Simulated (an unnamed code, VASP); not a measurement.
# H104SN2O52: VASP beside the unnamed code, part 2 of 2

Wanted: the spread between two codes on one cell, functional and k mesh. Of the first pair: The cell is taken from a series of runs on this material, whose earlier steps may have relaxed, scaled, displaced or heated it; both programs get it as it stands.

VASP 6.6.1 and the unnamed code.

So far. Step 5 (VASP: single point, PBE with D3(BJ), pair 2): The run ends at a pressure of -1.44 GPa, with forces up to 5.4 eV/Å.

## (6) the unnamed code: single point, PBE with D3(BJ), pair 2

Level of this step: the unnamed code beside VASP: Kohn-Sham DFT, plane waves, PBE with D3(BJ) (unnamed code).

The same cell, functional, mesh and smearing now go to the unnamed code, which takes its cutoff from its data sets.

The cell is taken from a series of runs on this material, whose earlier steps may have relaxed, scaled, displaced or heated it; both programs get it as it stands.

Contents of input.yaml:

```yaml
crystal:
  lattice:
    - [11.51907, 0.0, 0.0]
    - [0.0, 11.51907, 0.0]
    - [0.0, 0.0, 11.51907]
  atoms:
    - { symbol: "N", position: [0.7572, 0.17941, 0.53935] }
    - { symbol: H, position: [0.837, 0.1635, 0.4995] }
    - { symbol: H, position: [0.77936, 0.19389, 0.62372] }
    - { symbol: H, position: [0.7124, 0.10441, 0.53289] }
    - { symbol: H, position: [0.71293, 0.24847, 0.49923] }
    - { symbol: "N", position: [0.27489, 0.27697, 0.94552] }
    - { symbol: H, position: [0.28059, 0.35646, 0.90927] }
    - { symbol: H, position: [0.31902, 0.22108, 0.89361] }
    - { symbol: H, position: [0.18795, 0.25007, 0.95804] }
    - { symbol: H, position: [0.31338, 0.2775, 0.02782] }
    - { symbol: O, position: [0.53965, 0.00659, 0.81997] }
    - { symbol: S, position: [0.518, 0.97033, 0.93465] }
    - { symbol: O, position: [0.59574, 0.02975, 0.00737] }
    - { symbol: O, position: [0.53651, 0.84663, 0.94555] }
    - { symbol: O, position: [0.40228, 0.99862, 0.96617] }
    - { symbol: O, position: [0.76027, 0.83056, 0.00096] }
    - { symbol: H, position: [0.76572, 0.83418, 0.08752] }
    - { symbol: H, position: [0.67685, 0.83324, 0.97708] }
    - { symbol: O, position: [0.60998, 0.24364, 0.90484] }
    - { symbol: H, position: [0.60527, 0.17195, 0.95358] }
    - { symbol: H, position: [0.53842, 0.25026, 0.85614] }
    - { symbol: O, position: [0.66215, 0.48382, 0.97999] }
    - { symbol: H, position: [0.68094, 0.40131, 0.9606] }
    - { symbol: H, position: [0.59241, 0.50898, 0.93483] }
    - { symbol: O, position: [0.03698, 0.15258, 0.72886] }
    - { symbol: H, position: [0.97639, 0.11116, 0.77523] }
    - { symbol: H, position: [0.00659, 0.23009, 0.70423] }
    - { symbol: O, position: [0.88571, 0.13144, 0.15517] }
    - { symbol: H, position: [0.82475, 0.07826, 0.12368] }
    - { symbol: H, position: [0.94603, 0.14555, 0.09436] }
    - { symbol: O, position: [0.29659, 0.68358, 0.76047] }
    - { symbol: H, position: [0.24781, 0.74639, 0.79529] }
    - { symbol: H, position: [0.25004, 0.61052, 0.7549] }
    - { symbol: O, position: [0.75111, 0.01584, 0.72793] }
    - { symbol: H, position: [0.81383, 0.00897, 0.78756] }
    - { symbol: H, position: [0.67438, 0.02473, 0.76754] }
    - { symbol: O, position: [0.03241, 0.25719, 0.00381] }
    - { symbol: H, position: [0.03356, 0.34019, 0.0292] }
    - { symbol: H, position: [0.97417, 0.24719, 0.94021] }
    - { symbol: O, position: [0.73243, 0.82443, 0.58362] }
    - { symbol: H, position: [0.70204, 0.86531, 0.51332] }
    - { symbol: H, position: [0.7401, 0.88106, 0.64896] }
    - { symbol: O, position: [0.59826, 0.99834, 0.46731] }
    - { symbol: H, position: [0.57787, 0.00928, 0.38364] }
    - { symbol: H, position: [0.52691, 0.0075, 0.51591] }
    - { symbol: O, position: [0.99268, 0.30931, 0.43652] }
    - { symbol: H, position: [0.00459, 0.26209, 0.36465] }
    - { symbol: H, position: [0.93503, 0.37223, 0.42058] }
    - { symbol: O, position: [0.98568, 0.85421, 0.33019] }
[... 2 lines left out ...]
    - { symbol: O, position: [0.94438, 0.51191, 0.7416] }
[... 2 lines left out ...]
    - { symbol: O, position: [0.74877, 0.61015, 0.64541] }
[... 2 lines left out ...]
    - { symbol: O, position: [0.27354, 0.72488, 0.36742] }
[... 2 lines left out ...]
    - { symbol: O, position: [0.37967, 0.19752, 0.15146] }
[... 2 lines left out ...]
    - { symbol: O, position: [0.38589, 0.15766, 0.49951] }
[... 2 lines left out ...]
    - { symbol: O, position: [0.93212, 0.00251, 0.8956] }
[... 2 lines left out ...]
    - { symbol: O, position: [0.17485, 0.4362, 0.72809] }
[... 2 lines left out ...]
    - { symbol: O, position: [0.54643, 0.54547, 0.40488] }
[... 2 lines left out ...]
    - { symbol: O, position: [0.53333, 0.63151, 0.83342] }
[... 2 lines left out ...]
    - { symbol: O, position: [0.84642, 0.6227, 0.92348] }
[... 2 lines left out ...]
    - { symbol: O, position: [0.42216, 0.6936, 0.56082] }
[... 2 lines left out ...]
    - { symbol: O, position: [0.19175, 0.94455, 0.69849] }
[... 2 lines left out ...]
    - { symbol: O, position: [0.26921, 0.44202, 0.29792] }
[... 2 lines left out ...]
    - { symbol: O, position: [0.77878, 0.28499, 0.30294] }
[... 44 lines left out ...]
    - { symbol: O, position: [0.65551, 0.40433, 0.53897] }
[... 2 lines left out ...]
    - { symbol: O, position: [0.84248, 0.51, 0.3869] }
[... 2 lines left out ...]
    - { symbol: O, position: [0.15507, 0.233, 0.21991] }
[... 2 lines left out ...]
    - { symbol: O, position: [0.36842, 0.50522, 0.9737] }
[... 2 lines left out ...]
    - { symbol: O, position: [0.83518, 0.29083, 0.76946] }
    - { symbol: H, position: [0.84918, 0.37546, 0.75615] }
    - { symbol: H, position: [0.77154, 0.28082, 0.82766] }
    - { symbol: O, position: [0.23787, 0.64134, 0.16147] }
    - { symbol: H, position: [0.27894, 0.67313, 0.23104] }
    - { symbol: H, position: [0.24782, 0.6958, 0.0946] }
    - { symbol: O, position: [0.18295, 0.03217, 0.95174] }
    - { symbol: H, position: [0.26926, 0.02792, 0.96004] }
    - { symbol: H, position: [0.16137, 0.02206, 0.86826] }
    - { symbol: O, position: [0.3581, 0.93932, 0.32047] }
    - { symbol: H, position: [0.3474, 0.85334, 0.32581] }
    - { symbol: H, position: [0.30662, 0.97854, 0.37833] }
kpoints:
  mp_grid: { grid: [1, 1, 1] }
hamiltonian:
  xc: pbe
  dispersion: d3bj
scf:
  occupations: { method: fermi_dirac, width: 0.025 }
output:
  forces: true
  stress: true
  populations: intrinsic
  dos:
    method: { smearing: { sigma: 0.1 } }
    de: 0.1
    projected: { site_lists: { H: [H], "N": ["N"], O: [O], S: [S] } }
  eigenvalues: true
```

On the command line:

```
$ dft run input.yaml --threads 4 --pin off --max-ram 8192MiB --backend cpu --events-out ev --progress --plain --runs-dir out
```

Numbers of over 12 decimals in the logs are rounded to 6 here.

The log of the run:

```text
[...]
Crystal: 159 atoms, lattice volume = 1528.454 Å³
Basis set: ecut = 420 eV, 29855 PW (Γ), exchange–correlation on 160×160×160 points (8 copies of the dense FFT grid, shifted against one another)
Bands: 375, of which v1, the nominal top of the filled ones, is band 216 counted from 1 (215 counted from 0)
Symmetry: 1 space group operations
[...]
k-points: 1
[...]
--- intrinsic populations: 159 sites ---
  site symbol       q [e]
     0      N      5.6056
     1      H      0.6589
     2      H      0.6604
     3      H      0.6573
     4      H      0.6577
     5      N      5.6114
     6      H      0.6329
     7      H      0.6512
[...]
155      H      0.6311
   156      O      6.7200
   157      H      0.6112
   158      H      0.5958
  spilling = -0.000000 (of n_electrons = 432.000000)
[key lines of the parts left out:]
SCF converged after 9 iterations
Free energy (F): -32852.871299 eV
Fermi energy:    0.304260 eV
P = ⅓ Tr σ = -1.1851 GPa (-11.851 kbar)
```

Wall time 9.4 s (4 threads of AMD EPYC 9R45 (Zen 5), shared host); peak memory 2 GiB.

## (7) Comparison

Compared:

```tsv
quantity	unnamed code	VASP	difference
pressure (GPa)	-1.19	-1.44	+0.25
gap on the k mesh (eV)	3.888	3.877	+0.011
```

Forces on 7 of the 159 atoms, those with the largest forces and the largest differences (eV/Å; atoms numbered as in POSCAR):

```tsv
atom	unnamed code x, y, z	VASP x, y, z
H46	-1.411, -0.222, 0.686	-1.337, -0.211, 0.662
H91	0.165, 0.240, -1.505	0.175, 0.220, -1.429
O107	1.413, 1.074, -5.222	1.295, 0.890, -4.644
O108	3.811, 2.772, 3.676	3.423, 2.483, 3.324
O109	0.398, -3.223, 0.074	0.342, -2.846, 0.035
O110	-3.736, 1.143, 1.239	-3.263, 1.020, 1.103
S159	-1.099, -1.801, 1.532	-1.036, -1.581, 1.482
```

The forces differ by 64 meV/Å r.m.s., which is 10.0 % of the r.m.s. force of 0.638 eV/Å (both taken over all components). A gap on the mesh is an upper bound, since the band edges may lie between its points.

## (8) the unnamed code: relaxation, PBE with D3(BJ)

The two programs are compared at the cell with which this relaxation starts, whose forces are those of its first step.

The structure compared here is the start of the unnamed-code relaxation; VASP solves that cell, so the two are compared at the walk's first step.

Edit input.yaml of step 6 so:

```diff
@@ -113,8 +113,5 @@
   forces: true
-  stress: true
-  populations: intrinsic
-  dos:
-    method: { smearing: { sigma: 0.1 } }
-    de: 0.1
-    projected: { site_lists: { H: [H], "N": ["N"], O: [O], S: [S] } }
-  eigenvalues: true
+relax:
+  f_tol: 0.05
+  max_steps: 200
+  cell: {}
```

The log of the run:

```text
[...]
Crystal: 159 atoms, lattice volume = 1528.454 Å³
Basis set: ecut = 420 eV, 29855 PW (Γ), exchange–correlation on 160×160×160 points (8 copies of the dense FFT grid, shifted against one another)
Bands: 375, of which v1, the nominal top of the filled ones, is band 216 counted from 1 (215 counted from 0)
Symmetry: 1 space group operations
[...]
k-points: 1
[...]
- { symbol: O, position: [0.568655, 0.654971, 0.846928] }
[...]
- { symbol: O, position: [0.888312, 0.319179, 0.834173] }
[...]
- { symbol: O, position: [0.269912, 0.610491, 0.167461] }
[...]
- { symbol: O, position: [0.147326, 0.000305923, 0.847339] }
    - { symbol: H, position: [0.229335, -0.000444929, 0.883299] }
    - { symbol: H, position: [0.160134, -0.034054, 0.764476] }
    - { symbol: O, position: [0.339263, 0.939442, 0.315409] }
    - { symbol: H, position: [0.311860, 0.869241, 0.354679] }
    - { symbol: H, position: [0.345363, 1.000144, 0.378752] }
```

Run time: 3.9 min. Hardware: 4 threads of AMD EPYC 9R45 (Zen 5), shared host; peak memory 2 GiB.

## (9) VASP: single point, PBE with D3(BJ), start cell, pair 3

The same cell, functional, mesh and smearing now go to VASP, with its own data sets.

Contents of INCAR:

```
SYSTEM = H104SN2O52
PREC = Accurate
ENCUT = 520
EDIFF = 1E-06
NELM = 120
ISMEAR = -1
SIGMA = 0.025
LREAL = Auto
ALGO = Normal
GGA = PE
IVDW = 12
NBANDS = 336
LORBIT = 11
LWAVE = .FALSE.
LCHARG = .FALSE.
ISIF = 2
LASPH = .TRUE.
GGA_COMPAT = .FALSE.
EFERMI = MIDGAP
NCORE = 4
```

Contents of POSCAR:

```
H104SN2O52
1.0
   11.5190700000      0.0000000000      0.0000000000
    0.0000000000     11.5190700000      0.0000000000
    0.0000000000      0.0000000000     11.5190700000
N H O S
2 104 52 1
Direct
    0.7571965445      0.1794068445      0.5393490968
    0.2748919835      0.2769668037      0.9455190393
    0.8370033345      0.1635027828      0.4995021299
    0.7793597921      0.1938871801      0.6237222276
    0.7124012616      0.1044094706      0.5328902420
    0.7129308182      0.2484662390      0.4992330110
    0.2805868877      0.3564610685      0.9092661126
    0.3190188097      0.2210768751      0.8936138074
    0.1879492008      0.2500722715      0.9580374110
    0.3133759930      0.2774963604      0.0278234267
    0.7657215383      0.8341819261      0.0875157456
    0.6768515167      0.8332443505      0.9770840875
    0.6052658765      0.1719496452      0.9535839265
    0.5384202023      0.2502632591      0.8561368235
    0.6809403884      0.4013084390      0.9605983816
    0.5924089358      0.5089820619      0.9348324127
    0.9763895870      0.1111634880      0.7752275140
    0.0065890736      0.2300880193      0.7042321993
    0.8247540817      0.0782615263      0.1236818597
    0.9460312334      0.1455499446      0.0943565757
    0.2478064635      0.7463883803      0.7952898975
    0.2500375464      0.6105180366      0.7548960116
    0.8138330612      0.0089677378      0.7875635794
    0.6743773586      0.0247328994      0.7675359209
    0.0335617372      0.3401923940      0.0292037465
    0.9741671854      0.2471900943      0.9402061104
    0.7020358414      0.8653129115      0.5133226901
    0.7401031507      0.8810607106      0.6489586399
    0.5778678313      0.0092802631      0.3836420822
    0.5269088564      0.0075006055      0.5159097045
[... 123 atom lines left out ...]
    0.3684238398      0.5052230779      0.9736983975
    0.8351802706      0.2908307702      0.7694631598
    0.2378664250      0.6413364968      0.1614713688
    0.1829487971      0.0321727362      0.9517435001
    0.3581018259      0.9393206222      0.3204685795
    0.5180018873      0.9703300700      0.9346501063
```

Contents of KPOINTS:

```
Automatic mesh
0
Gamma
1 1 1
0 0 0
```

PAW data sets: N, H, O and S (PBE family, release 64).

On the command line:

```
$ mpirun -np 16 vasp_gam
```

The log of the run:

```text
[... set-up lines as in an earlier step ...]
 entering main loop
       N       E                     dE             d eps       ncg     rms          rms(c)
DAV:   1     0.343386789266E+04    0.34339E+04   -0.23865E+05   704   0.121E+03
DAV:   2    -0.490875522538E+03   -0.39247E+04   -0.37295E+04   824   0.307E+02
DAV:   3    -0.851003078248E+03   -0.36013E+03   -0.35710E+03   816   0.950E+01
DAV:   4    -0.856916024913E+03   -0.59129E+01   -0.58914E+01   824   0.134E+01
[...]
DAV:  18    -0.779511074363E+03    0.34045E-05   -0.92417E-06   792   0.853E-03    0.481E-03
DAV:  19    -0.779511072423E+03    0.19395E-05   -0.24291E-06   624   0.543E-03    0.244E-03
DAV:  20    -0.779511071978E+03    0.44495E-06   -0.82755E-07   600   0.314E-03
   1 F= -.78554906E+03 E0= -.78554906E+03  d E =0.000000E+00
```

From OUTCAR (step 9):

```text
  FREE ENERGIE OF THE ION-ELECTRON SYSTEM (eV)
  ---------------------------------------------------
  free  energy   TOTEN  =      -785.5490648047 eV

  energy  without entropy=     -785.5490648047  energy(sigma->0) =     -785.54906480
```

The run ends at a pressure of -1.38 GPa, with forces up to 5.4 eV/Å.

## (10) Comparison

What differs besides the data sets and the points named for the pairs above, as far as they apply: the cutoff is 420 eV in the unnamed code and 520 eV in VASP (PREC = Accurate, projectors in real space). Total energies have different zeros and are not compared.

Forces on 7 of the 159 atoms, those with the largest forces and the largest differences (eV/Å; atoms numbered as in POSCAR):

```tsv
atom	unnamed code x, y, z	VASP x, y, z
H46	-1.411, -0.222, 0.686	-1.331, -0.212, 0.661
H91	0.165, 0.240, -1.505	0.175, 0.220, -1.424
O107	1.413, 1.074, -5.222	1.294, 0.890, -4.645
O108	3.811, 2.772, 3.675	3.427, 2.485, 3.324
O109	0.398, -3.223, 0.074	0.341, -2.857, 0.035
O110	-3.736, 1.143, 1.240	-3.269, 1.025, 1.103
S159	-1.099, -1.801, 1.532	-1.040, -1.579, 1.481
```

The forces differ by 65 meV/Å r.m.s., which is 10.2 % of the r.m.s. force of 0.637 eV/Å (both taken over all components).

## (11) Summary of results

```yaml
r_m_s_force_difference_single_point_pbe_with_d3_bj_pair_1: 50 meV/Å
r_m_s_force_difference_single_point_pbe_with_d3_bj_pair_2: 10 % of the r.m.s. force
r_m_s_force_difference_single_point_pbe_with_d3_bj_start_cell_pair_3: 10 % of the r.m.s. force
```

The r.m.s. force difference is 50 meV/Å (single point, PBE with D3(BJ), pair 1), beyond the 12 meV/Å picked in this series as the mark of a large difference. What causes the difference of the single point, PBE with D3(BJ), pair 1 pair stays open here. What causes the difference of the single point, PBE with D3(BJ), pair 2 pair stays open here. What causes the difference of the single point, PBE with D3(BJ), start cell, pair 3 pair stays open here. 1 further pair of this series is not shown here. How closely two codes agree says nothing of how well the functional describes the real material.

[Lines on the potential files, build, host, timing and source positions are cut from VASP's logs without a mark.]

[Logs are printed without paths, hosts, clocks, repeated set-up lines and the standing remarks that a program may print on its own settings, such as how far it seeks lower states.]

[Hosts, paths, dates, database ids (printed as entryN), source tags and the programs' standing remarks are cut or masked in the printed files.]

[VASP runs that did not converge can be left out without a line of their own.]
